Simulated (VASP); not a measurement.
# Si (Fd-3m) in VASP: single point with PBE

Aim: the single point of Si with PBE.

Program: VASP 6.6.1. These are calculated values, not measurements. Logs are shortened: lines on timing, memory, paths and dates and some standing lists are left out, and cuts for length are marked.

**1. The cell of the first run**

The structure is cubic, space group Fd-3m (No. 227). The conventional cell has a = 5.470 Å, b = 5.470 Å, c = 5.470 Å, α = 90.00°, β = 90.00°, γ = 90.00°. Within 3.1 Å of Si (site symmetry -43m) lie 4 Si at 2.37 Å.

**2. Single point, PBE**

Input file INCAR:

```
  ALGO = Normal
  EDIFF = 1E-6
  ENCUT = 500
  GGA = PE
  GGA_COMPAT = False
  ISIF = 2
  ISMEAR = -1
  LASPH = True
  LCHARG = True
  LELF = True
  LREAL = False
  LVHAR = True
  LWAVE = False
  NBANDS = 11
  NELM = 120
  PREC = Accurate
  SIGMA = 0.1
```

Input file KPOINTS:

```
k-points
0
Gamma
  6 6 6
```

Input file POSCAR:

```
Si
1.0
   -2.7351025696      0.0000000000      2.7351025696
    0.0000000000      2.7351025696      2.7351025696
   -2.7351025696      2.7351025696      0.0000000000
Si
2
Direct
    0.0000000000      0.0000000000      0.0000000000
    0.2500000000      0.2500000000      0.2500000000
```

Potentials or basis: VASP PAW PBE potentials, release 64 (Si).

Started as:

```
> cat potpaw_PBE.64/Si/POTCAR > POTCAR
> mpirun -np 1 vasp_std > vasp.out
```

OUTCAR:

```text
EDIFF = 1E-6
   ENCUT = 500
   GGA = PE
   ISIF = 2
   ISMEAR = -1
   LASPH = True
   LREAL = False
   NELM = 120
   PREC = Accurate

 ion  position               nearest neighbor table
   1  0.000  0.000  0.000-   2 2.37   2 2.37   2 2.37   2 2.37
   2  0.250  0.250  0.250-   1 2.37   1 2.37   1 2.37   1 2.37

  LATTYP: Found a face centered cubic cell.
 ALAT       =     5.4702051392

  Lattice vectors:

 A1 = (  -2.7351025696,   0.0000000000,   2.7351025696)
 A2 = (   0.0000000000,   2.7351025696,   2.7351025696)
 A3 = (  -2.7351025696,   2.7351025696,   0.0000000000)

Analysis of symmetry for initial positions (statically):
=====================================================================
 Subroutine PRICEL returns:
 Original cell was already a primitive cell.

 Routine SETGRP: Setting up the symmetry group for a
 face centered cubic supercell.

 Subroutine GETGRP returns: Found 48 space group operations
 (whereof 24 operations were pure point group operations)
 out of a pool of 48 trial point group operations.

The static configuration has the point symmetry T_d .
 The point group associated with its full space group is O_h .

Analysis of symmetry for dynamics (positions and initial velocities):
=====================================================================
 Subroutine PRICEL returns:
 Original cell was already a primitive cell.

 Routine SETGRP: Setting up the symmetry group for a
 face centered cubic supercell.

 Subroutine GETGRP returns: Found 48 space group operations
 (whereof 24 operations were pure point group operations)
 out of a pool of 48 trial point group operations.

The dynamic configuration has the point symmetry T_d .
 The point group associated with its full space group is O_h .

 Subroutine INISYM returns: Found 48 space group operations
 (whereof 24 operations are pure point group operations),
 and found     1 'primitive' translations

----------------------------------------------------------------------------------------

                                     Primitive cell

  volume of cell :      40.9214

  direct lattice vectors                    reciprocal lattice vectors
    -2.735102570  0.000000000  2.735102570    -0.182808501 -0.182808501  0.182808501
     0.000000000  2.735102570  2.735102570     0.182808501  0.182808501  0.182808501
    -2.735102570  2.735102570  0.000000000    -0.182808501  0.182808501 -0.182808501

  length of vectors
     3.868019148  3.868019148  3.868019148     0.316633611  0.316633611  0.316633611

  position of ions in fractional coordinates (direct lattice)
     0.000000000  0.000000000  0.000000000
     0.250000000  0.250000000  0.250000000

  ion indices of the primitive-cell ions
   primitive index   ion index
                 1           1
                 2           2

----------------------------------------------------------------------------------------

 KPOINTS: k-points

Automatic generation of k-mesh.
 Grid dimensions read from file:
 generate k-points for:    6    6    6

 Generating k-lattice:

  Cartesian coordinates                     Fractional coordinates (reciprocal lattice)
    -0.030468083 -0.030468083  0.030468083     0.166666667  0.000000000  0.000000000
     0.030468083  0.030468083  0.030468083     0.000000000  0.166666667  0.000000000
    -0.030468083  0.030468083 -0.030468083     0.000000000  0.000000000  0.166666667

  Length of vectors
     0.052772269  0.052772269  0.052772269

  Shift w.r.t. Gamma in fractional coordinates (k-lattice)
     0.000000000  0.000000000  0.000000000

 Subroutine IBZKPT returns following result:
 ===========================================

 Found     16 irreducible k-points:

 Following reciprocal coordinates:
            Coordinates               Weight
  0.000000  0.000000  0.000000      1.000000
  0.166667  0.000000  0.000000      8.000000
  0.333333  0.000000  0.000000      8.000000
  0.500000  0.000000  0.000000      4.000000
  0.166667  0.166667  0.000000      6.000000
  0.333333  0.166667  0.000000     24.000000
[... 8 lines left out ...]
 -0.333333  0.333333  0.166667     24.000000
 -0.333333  0.500000  0.166667     12.000000
   k-points           NKPTS =     16   k-points in BZ     NKDIM =     16   number of bands    NBANDS=     11
   number of dos      NEDOS =    301   number of ions     NIONS =      2
   total plane-waves  NPLWV =  21952
   dimension x,y,z NGX =    28 NGY =   28 NGZ =   28
   dimension x,y,z NGXF=    56 NGYF=   56 NGZF=   56
   ions per type =               2
   NGX,Y,Z   is equivalent  to a cutoff of  12.03, 12.03, 12.03 a.u.
   NGXF,Y,Z  is equivalent  to a cutoff of  24.07, 24.07, 24.07 a.u.
 SYSTEM =  unknown system
   PREC   = accura    normal or accurate (medium, high low for compatibility)
   ISTART =      0    job   : 0-new  1-cont  2-samecut
   ICHARG =      2    charge: 1-file 2-atom 10-const
   ISPIN  =      1    spin polarized calculation?
   LNONCOLLINEAR =      F non collinear calculations
   LSORBIT =      F    spin-orbit coupling
   LASPH  =      T    aspherical Exc in radial PAW
   ENCUT  =  500.0 eV  36.75 Ry    6.06 a.u.   7.05  7.05  7.05*2*pi/ulx,y,z
   NELM   =    120;   NELMIN=  2; NELMDL= -5     # of ELM steps
   EDIFF  = 0.1E-05   stopping-criterion for ELM
   LREAL  =      F    real-space projection
   EDIFFG = 0.1E-04   stopping-criterion for IOM
   NSW    =      0    number of steps for IOM
   IBRION =     -1    ionic relax: 0-MD 1-quasi-New 2-CG
   NFREE  =      0    steps in history (QN), initial steepest desc. (CG)
   ISIF   =      2    stress and relaxation
   ISYM   =      2    0-nonsym 1-usesym 2-fastsym
   POTIM  = 0.5000    time-step for ionic-motion
   TEBEG  =    0.0;   TEEND  =   0.0 temperature during run
   PSTRESS=    0.0 pullay stress
   NELECT =       8.0000    total number of electrons
   NUPDOWN=      -1.0000    fix difference up-down
   EMIN   =  10.00;   EMAX   =-10.00  energy-range for DOS
   EFERMI =   0.00;   METHOD = LEGACY
   ISMEAR =    -1;   SIGMA  =   0.10  broadening in eV -4-tet -1-fermi 0-gaus
   EFERMI_NEDOS =   21; number of points for ismear=-14 and -15
   IALGO  =     38    algorithm
   IMIX   =      4    mixing-type and parameters
     AMIX     =   0.40;   BMIX     =  1.00
     AMIX_MAG =   1.60;   BMIX_MAG =  1.00
  volume/ion in A,a.u.               =      20.46       138.08
  Fermi-wavevector in a.u.,A,eV,Ry     =   0.950141  1.795505 12.282893  0.902767
  Thomas-Fermi vector in A             =   2.078489
   LORBIT       =      0    0 simple, 1 ext, 2 COOP (PROOUT), +10 PAW based schemes
   GGA     = PE    functional components
   LHFCALC =     F    Hartree Fock is set to
   AEXX    =    0.0000 exact exchange contribution
   IVDW    =     0    specifies the selected vdW correction
   LEPSILON=     F    determine dielectric tensor
   LRPA    =     F    only Hartree local field effects (RPA)
 non-spin polarized calculation
  energy-cutoff  :      500.00
  volume of cell :       40.92
 maximum number of plane-waves:      1056
   NGX = 15   NGY = 15   NGZ = 15

 number of electron       8.0000000 magnetization

 Free energy of the ion-electron system (eV)
  ---------------------------------------------------
  ext. energy  EPLUGINS =         0.00000000
  ---------------------------------------------------
  free energy    TOTEN  =       -10.82660828 eV

  energy without entropy =      -10.82524702  energy(sigma->0) =      -10.82592765

 E-fermi :   5.9216     XC(G=0):  -9.3200

 val. band max:        5.6150474247   @ k =   0.0000   0.0000   0.0000
 cond. band min:       6.3653447311   @ k =   0.5000   0.5000   0.0000
 fundamental gap:      0.7502973063
 Fermi energy:         5.9215773772

 k-point     1 :       0.0000    0.0000    0.0000
  band No.  band energies     occupation
      1      -6.1955      2.00000
      2       5.6150      1.91088
      3       5.6150      1.91088
      4       5.6150      1.91088
      5       8.1688      0.00000
      6       8.1688      0.00000
      7       8.1688      0.00000
      8       8.7402      0.00000
      9      13.3203      0.00000
     10      13.3203      0.00000
     11      13.4886      0.00000

 k-point     2 :       0.1667    0.0000    0.0000
  band No.  band energies     occupation
      1      -5.8410      2.00000
      2       3.2518      2.00000
      3       5.1743      1.99886
      4       5.1743      1.99886
      5       7.8966      0.00000
      6       8.8041      0.00000
      7       8.8041      0.00000
      8      10.8868      0.00000
      9      12.6965      0.00000
     10      12.6965      0.00000
     11      14.6112      0.00000

 k-point     3 :       0.3333    0.0000    0.0000
  band No.  band energies     occupation
      1      -4.8463      2.00000
      2       0.3467      2.00000
      3       4.6326      1.99999
      4       4.6326      1.99999
      5       7.3036      0.00000
      6       9.1154      0.00000
      7       9.1154      0.00000
      8      13.3937      0.00000
      9      13.5656      0.00000
     10      13.5656      0.00000
     11      14.5900      0.00000

 k-point     4 :       0.5000    0.0000    0.0000
  band No.  band energies     occupation
      1      -3.9183      2.00000
      2      -1.2514      2.00000
      3       4.4367      2.00000
      4       4.4367      2.00000
      5       7.0777      0.00002
      6       8.9617      0.00000
      7       8.9617      0.00000
      8      13.3136      0.00000
      9      16.1057      0.00000
     10      16.1057      0.00000
     11      16.7905      0.00000
[... 127 lines left out ...]
 k-point    14 :       0.5000    0.3333    0.1667
  band No.  band energies     occupation
      1      -3.9511      2.00000
      2       0.0080      2.00000
      3       2.1261      2.00000
      4       3.3724      2.00000
      5       8.4578      0.00000
      6       9.3324      0.00000
      7       9.7887      0.00000
      8      12.5939      0.00000
      9      14.5145      0.00000
     10      15.4050      0.00000
     11      18.4403      0.00000

 k-point    15 :      -0.3333    0.3333    0.1667
  band No.  band energies     occupation
      1      -2.9916      2.00000
      2      -1.1632      2.00000
      3       1.6918      2.00000
      4       2.9188      2.00000
      5       8.9782      0.00000
      6       9.1296      0.00000
      7      11.6687      0.00000
      8      12.0492      0.00000
      9      13.0786      0.00000
     10      16.5977      0.00000
     11      17.4172      0.00000

 k-point    16 :      -0.3333    0.5000    0.1667
  band No.  band energies     occupation
      1      -2.0163      2.00000
      2      -2.0163      2.00000
      3       2.0563      2.00000
      4       2.0563      2.00000
      5       8.3644      0.00000
      6       8.3644      0.00000
      7      12.2982      0.00000
      8      12.2982      0.00000
      9      16.0583      0.00000
     10      16.0583      0.00000
     11      18.4003      0.00000

------------------------ aborting loop because EDIFF is reached ----------------------------------------

  FORCE on cell =-STRESS in cart. coord.  units (eV):
  Direction    XX          YY          ZZ          XY          YZ          ZX
  --------------------------------------------------------------------------------------
  -------------------------------------------------------------------------------------
  Total       -0.0057389     -0.0057389     -0.0057389     -0.0000000      0.0000000      0.0000000
  in kB       -0.2246920     -0.2246920     -0.2246920     -0.0000000      0.0000000      0.0000000
  external PRESSURE =      -0.2246920 kB  Pullay stress =       0.0000000 kB

 VOLUME and BASIS-vectors are now :
 -----------------------------------------------------------------------------
  energy-cutoff  :      500.00
  volume of cell :       40.92
      direct lattice vectors                 reciprocal lattice vectors
    -2.735102570  0.000000000  2.735102570    -0.182808501 -0.182808501  0.182808501
     0.000000000  2.735102570  2.735102570     0.182808501  0.182808501  0.182808501
    -2.735102570  2.735102570  0.000000000    -0.182808501  0.182808501 -0.182808501

 POSITION                                       TOTAL-FORCE (eV/Angst)
 -----------------------------------------------------------------------------------
      0.00000      0.00000      0.00000         0.000000     -0.000000     -0.000000
     -1.36755      1.36755      1.36755        -0.000000      0.000000      0.000000
 -----------------------------------------------------------------------------------
    total drift:                               -0.000000      0.000000     -0.000000

  FREE ENERGIE OF THE ION-ELECTRON SYSTEM (eV)
  ---------------------------------------------------
  free  energy   TOTEN  =       -10.8266082814 eV

  energy  without entropy=      -10.8252470250  energy(sigma->0) =      -10.82592765
```

Run time: 7 s. Hardware: 1 thread of AMD EPYC 7R43 (Zen 3), shared host; peak memory 0.1 GiB.

Results:

- Free energy: -10.8266 eV
- Pressure: 0.0 GPa
- Band gap on the k mesh: 0.75 eV, indirect (least direct gap 2.55 eV)

Levels at points of the mesh, in eV from the valence-band top:
| k point | band 1 | band 2 | band 3 | band 4 | band 5 | band 6 | band 7 | band 8 |
| --- | --- | --- | --- | --- | --- | --- | --- | --- |
| (0.00, 0.00, 0.00) | -11.81 | 0.00 | 0.00 | 0.00 | 2.55 | 2.55 | 2.55 | 3.13 |
| (0.50, 0.00, 0.00) | -9.53 | -6.87 | -1.18 | -1.18 | 1.46 | 3.35 | 3.35 | 7.70 |
| (0.50, 0.50, 0.00) | -7.74 | -7.74 | -2.79 | -2.79 | 0.75 | 0.75 | 9.93 | 9.93 |

A k mesh can miss the band edges. As with any semilocal functional, this PBE gap is likely too small.
